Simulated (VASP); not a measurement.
All values below come from PBE GGA, VASP's PBE PAW potentials (set 64) (plane waves; VASP).

The input files of a VASP run:

### POSCAR
```
Li2O
3.2668330
  0.0000000000   0.7071068524   0.7071068524
  0.7071068524   0.0000000000   0.7071068524
  0.7071068524   0.7071068524   0.0000000000
Li O
2 1
Cartesian
  0.3535534262   0.3535534262   0.3535534262
  1.0606602786   1.0606602786   1.0606602786
  0.0000000000   0.0000000000   0.0000000000
```

### KPOINTS
```
K-points
0
gamma
9 9 9
0 0 0
```

INCAR:
```
# general
SYSTEM  =  Li2O
PREC    =  Accurate
ENCUT   =  520
LREAL   =  .FALSE.
LASPH   =  .TRUE.
ISYM    =  3

# electronic loop
EDIFF   =  1E-6
NELM    =  100
ALGO    =  Normal

# smearing
ISMEAR  =  0
SIGMA   =  0.05

# functional
GGA     =  PE

# ions
ISIF    =  2

# output
LWAVE   =  .FALSE.
LCHARG  =  .FALSE.
```

POTCAR, in this order: Li_sv O (PBE.64 set). Program: vasp_std.

The resulting files:

File OSZICAR:
```
       N       E                     dE             d eps       ncg     rms          rms(c)
DAV:   1     0.431311589668E+02    0.43131E+02   -0.63497E+03   700   0.129E+03
DAV:   2    -0.109668490246E+02   -0.54098E+02   -0.51966E+02   810   0.243E+02
DAV:   3    -0.160676095369E+02   -0.51008E+01   -0.50832E+01  1264   0.619E+01
DAV:   4    -0.161243992264E+02   -0.56790E-01   -0.56735E-01   904   0.776E+00
DAV:   5    -0.161250695269E+02   -0.67030E-03   -0.67026E-03  1074   0.563E-01
```

stdout:
```
 POSCAR found type information on POSCAR LiO
 POSCAR found :  2 types and       3 ions
 Reading from existing POTCAR
 Reading from existing POTCAR
 LDA part: xc-table for (Slater+PW92), standard interpolation
 POSCAR, INCAR and KPOINTS ok, starting setup
 WAVECAR not read
 entering main loop
       N       E                     dE             d eps       ncg     rms          rms(c)
DAV:   1     0.431311589668E+02    0.43131E+02   -0.63497E+03   700   0.129E+03
DAV:   2    -0.109668490246E+02   -0.54098E+02   -0.51966E+02   810   0.243E+02
DAV:   3    -0.160676095369E+02   -0.51008E+01   -0.50832E+01  1264   0.619E+01
DAV:   4    -0.161243992264E+02   -0.56790E-01   -0.56735E-01   904   0.776E+00
DAV:   5    -0.161250695269E+02   -0.67030E-03   -0.67026E-03  1074   0.563E-01
 -----------------------------------------------------------------------------
|                     _     ____    _    _    _____     _                     |
|                    | |   |  _ \  | |  | |  / ____|   | |                    |
|                    | |   | |_) | | |  | | | |  __    | |                    |
|                    |_|   |  _ <  | |  | | | | |_ |   |_|                    |
|                     _    | |_) | | |__| | | |__| |    _                     |
|                    (_)   |____/   \____/   \_____|   (_)                    |
|                                                                             |
|                                                                             |
|     internal error in CHECK_FULL_KPOINTS: KPOINTS_FULL not properly         |
|     initialised                                                             |
|                                                                             |
|     If you are not a developer, you should not encounter this problem.      |
|     Please submit a bug report.                                             |
|                                                                             |
 -----------------------------------------------------------------------------
```

VASP stops with an error: internal error in CHECK_FULL_KPOINTS: KPOINTS_FULL not properly initialised If you are not a developer, you should not encounter this problem. Please submit a bug report.

The compound is Li2O in the antifluorite structure. The cell was not relaxed at this level. The run is one of a series of settings (ISYM = 3 against the base run), some of them coarse on purpose.
